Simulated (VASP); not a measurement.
Method: PBE GGA, VASP's PBE PAW potentials (set 64) (plane waves; VASP).

VASP ran on this input.

### KPOINTS
```
Automatic mesh
0
Monkhorst-Pack
14 14 14
0 0 0
```

INCAR:
```
! general
SYSTEM  = TiN
PREC    = Accurate
ENCUT   = 520
LREAL   = .FALSE.   ! projection in real space or not
LASPH   = .TRUE.   ! aspherical one-centre terms

! electronic loop
EDIFF   = 1E-6   ! SCF stop (eV)
NELM    = 100   ! most electronic steps
ALGO    = Normal
LMAXMIX = 4

! smearing
ISMEAR  = 1   ! Methfessel-Paxton
SIGMA   = 0.1   ! width (eV)

! functional
GGA     = PE   ! PBE

! ions
ISIF    = 2

! output
LWAVE   = .FALSE.
LCHARG  = .FALSE.
```

### POSCAR
```
TiN
1
    0.0000000000     2.1200000000     2.1200000000
    2.1200000000     0.0000000000     2.1200000000
    2.1200000000     2.1200000000     0.0000000000
Ti N
1 1
Direct
  0.0000000000   0.0000000000   0.0000000000
  0.5000000000   0.5000000000   0.5000000000
```

POTCAR, in this order: Ti_sv N (PBE.64 set). Program: vasp_std.

What VASP printed:

### OUTCAR
```
 ion  position               nearest neighbor table
   1  0.000  0.000  0.000-   2 2.12   2 2.12   2 2.12   2 2.12   2 2.12   2 2.12
   2  0.500  0.500  0.500-   1 2.12   1 2.12   1 2.12   1 2.12   1 2.12   1 2.12
  LATTYP: Found a face centered cubic cell.
 ALAT       =     4.2400000000
 Subroutine PRICEL returns:
 Original cell was already a primitive cell.
 Subroutine GETGRP returns: Found 48 space group operations
The static configuration has the point symmetry O_h .
The dynamic configuration has the point symmetry O_h .
 Subroutine INISYM returns: Found 48 space group operations
 Subroutine IBZKPT returns following result:
 Found    280 irreducible k-points:

 Following reciprocal coordinates:
            Coordinates               Weight
  0.035714  0.035714  0.035714      8.000000
  0.107143  0.035714  0.035714     24.000000
  0.178571  0.035714  0.035714     24.000000
  0.250000  0.035714  0.035714     24.000000
  0.321429  0.035714  0.035714     24.000000
  0.392857  0.035714  0.035714     24.000000
  0.464286  0.035714  0.035714     24.000000
 -0.464286  0.035714  0.035714     24.000000
 -0.392857  0.035714  0.035714     24.000000
 -0.321429  0.035714  0.035714     24.000000
 -0.250000  0.035714  0.035714     24.000000
 -0.178571  0.035714  0.035714     24.000000
 -0.107143  0.035714  0.035714     24.000000
 -0.035714  0.035714  0.035714     24.000000
  0.107143  0.107143  0.035714     24.000000
  0.178571  0.107143  0.035714     48.000000
  0.250000  0.107143  0.035714     48.000000
  0.321429  0.107143  0.035714     48.000000
  0.392857  0.107143  0.035714     48.000000
  0.464286  0.107143  0.035714     48.000000
 -0.464286  0.107143  0.035714     48.000000
 -0.392857  0.107143  0.035714     48.000000
 -0.321429  0.107143  0.035714     48.000000
 -0.250000  0.107143  0.035714     48.000000
...
```

File OSZICAR:
```
       N       E                     dE             d eps       ncg     rms          rms(c)
DAV:   1     0.143736685000E+03    0.14374E+03   -0.88856E+03  6732   0.168E+03
DAV:   2    -0.117735473043E+02   -0.15551E+03   -0.14893E+03  7076   0.421E+02
DAV:   3    -0.241560831195E+02   -0.12383E+02   -0.12073E+02  8072   0.117E+02
DAV:   4    -0.247883724843E+02   -0.63229E+00   -0.62751E+00  9396   0.253E+01
DAV:   5    -0.248056423751E+02   -0.17270E-01   -0.17265E-01  8572   0.365E+00    0.185E+01
DAV:   6    -0.199507426750E+02    0.48549E+01   -0.31716E+01  8164   0.714E+01    0.667E+00
DAV:   7    -0.196668653643E+02    0.28388E+00   -0.33927E+00  7776   0.236E+01    0.487E+00
DAV:   8    -0.197168306503E+02   -0.49965E-01   -0.97118E-01  7200   0.143E+01    0.330E+00
DAV:   9    -0.196422067329E+02    0.74624E-01   -0.19646E-01  7204   0.689E+00    0.111E+00
DAV:  10    -0.196382329305E+02    0.39738E-02   -0.73384E-02  7328   0.404E+00    0.540E-01
DAV:  11    -0.196366677162E+02    0.15652E-02   -0.74524E-03  7748   0.124E+00    0.133E-01
DAV:  12    -0.196365735001E+02    0.94216E-04   -0.96129E-04  9160   0.484E-01    0.359E-02
DAV:  13    -0.196365687002E+02    0.47999E-05   -0.11776E-04  8560   0.157E-01    0.130E-02
DAV:  14    -0.196365686041E+02    0.96059E-07   -0.59800E-06  7672   0.318E-02
   1 F= -.19636569E+02 E0= -.19636556E+02  d E =-.384633E-04
```

**OUTCAR**
```
------------------------ aborting loop because EDIFF is reached ----------------------------------------
  FORCE on cell =-STRESS in cart. coord.  units (eV):
  Direction    XX          YY          ZZ          XY          YZ          ZX
  --------------------------------------------------------------------------------------
  Total        0.2050498      0.2050498      0.2050498     -0.0000000      0.0000000     -0.0000000
  in kB       17.2398047     17.2398047     17.2398047     -0.0000000      0.0000000     -0.0000000
  external PRESSURE =      17.2398047 kB  Pullay stress =       0.0000000 kB
  volume of cell :       19.06
      direct lattice vectors                 reciprocal lattice vectors
     0.000000000  2.120000000  2.120000000    -0.235849057  0.235849057  0.235849057
     2.120000000  0.000000000  2.120000000     0.235849057 -0.235849057  0.235849057
     2.120000000  2.120000000  0.000000000     0.235849057  0.235849057 -0.235849057
 POSITION                                       TOTAL-FORCE (eV/Angst)
 -----------------------------------------------------------------------------------
      0.00000      0.00000      0.00000         0.000000     -0.000000     -0.000000
      2.12000      2.12000      2.12000        -0.000000      0.000000      0.000000
 -----------------------------------------------------------------------------------
    total drift:                                0.000000     -0.000000     -0.000000
  FREE ENERGIE OF THE ION-ELECTRON SYSTEM (eV)
  ---------------------------------------------------
  free  energy   TOTEN  =       -19.6365686041 eV

  energy  without entropy=      -19.6365301408  energy(sigma->0) =      -19.63655578
```
(Selected blocks of OUTCAR.)

The compound is TiN in the rock salt structure. The cell was not relaxed at this level. The run is one of a series of settings (KPOINTS 14×14×14 Monkhorst-Pack mesh against the base run), some of them coarse on purpose. The electron count is odd and the run is not spin-polarised, which forces a metal.
